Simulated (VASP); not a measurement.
A convergence study with VASP on WSi$_{2}$ (MoSi2 type): a few settings are varied, all else stays as given below, so the limit is that of these other settings. The cell's lengths are 1 % over those of the tabulated start and one atom is moved, so it is off equilibrium.

```xyz
3
Lattice="-1.6211 1.6211 3.9541 1.6211 -1.6211 3.9541 1.6211 1.6211 -3.9541" Properties=species:S:1:pos:R:3 pbc="T T T"
Si     0.0000     0.0000     5.2590
Si     0.0000     0.0000     2.6493
W      0.0606     0.0000     0.0000
```

Computed with PBE GGA, VASP's PBE PAW potentials (set 64) (plane waves; VASP 6.6.1). The last row used: ADDGRID = .TRUE., 500 eV cut-off, 15×15×15 Γ-centred mesh, first-order Methfessel-Paxton smearing of 0.10 eV, potentials Si W_sv.

```csv
setting,E (eV/atom),pressure (GPa),largest force (eV/Å),plane waves
"ADDGRID = unset, ENCUT = 200, PREC = Low",(withheld),-5.47,(withheld),279
"ADDGRID = unset, ENCUT = 200, PREC = Normal",-8.2283,-5.47,0.567,279
"ADDGRID = .TRUE., ENCUT = 200, PREC = Normal",-8.2283,-5.47,0.567,279
"ADDGRID = .TRUE., ENCUT = 200, PREC = Accurate",(withheld),(withheld),0.567,279
"ADDGRID = unset, ENCUT = 300, PREC = Low",-8.2587,-2.96,0.586,507
"ADDGRID = unset, ENCUT = 300, PREC = Normal",-8.2585,-2.96,0.586,507
"ADDGRID = .TRUE., ENCUT = 300, PREC = Normal",-8.2585,-2.96,0.585,507
"ADDGRID = .TRUE., ENCUT = 300, PREC = Accurate",-8.2585,-2.96,0.585,507
"ADDGRID = unset, ENCUT = 400, PREC = Low",-8.2641,-2.47,0.584,775
"ADDGRID = unset, ENCUT = 400, PREC = Normal",-8.2639,-2.48,0.583,775
"ADDGRID = .TRUE., ENCUT = 400, PREC = Normal",-8.2639,-2.48,0.583,775
"ADDGRID = .TRUE., ENCUT = 400, PREC = Accurate",-8.2639,-2.48,0.583,775
"ADDGRID = unset, ENCUT = 500, PREC = Low",-8.2642,-2.45,0.582,1071
"ADDGRID = unset, ENCUT = 500, PREC = Normal",-8.2641,-2.45,0.583,1071
"ADDGRID = .TRUE., ENCUT = 500, PREC = Normal",-8.2641,-2.45,0.583,1071
"ADDGRID = .TRUE., ENCUT = 500, PREC = Accurate",-8.2641,-2.45,0.583,1071
```

Q: Fill in the missing entries.

A: 
- ADDGRID = unset, ENCUT = 200, PREC = Low, E (eV/atom): -8.2285
- ADDGRID = unset, ENCUT = 200, PREC = Low, largest force (eV/Å): 0.568
- ADDGRID = .TRUE., ENCUT = 200, PREC = Accurate, E (eV/atom): -8.2280
- ADDGRID = .TRUE., ENCUT = 200, PREC = Accurate, pressure (GPa): -5.46

Left out are rungs that failed or repeat a setting and relaxations that didn't move; long series are thinned to 24 rows.

The compound is WSi2 in the MoSi2 type structure. The cell was not relaxed at this level, forces remain on its atoms.
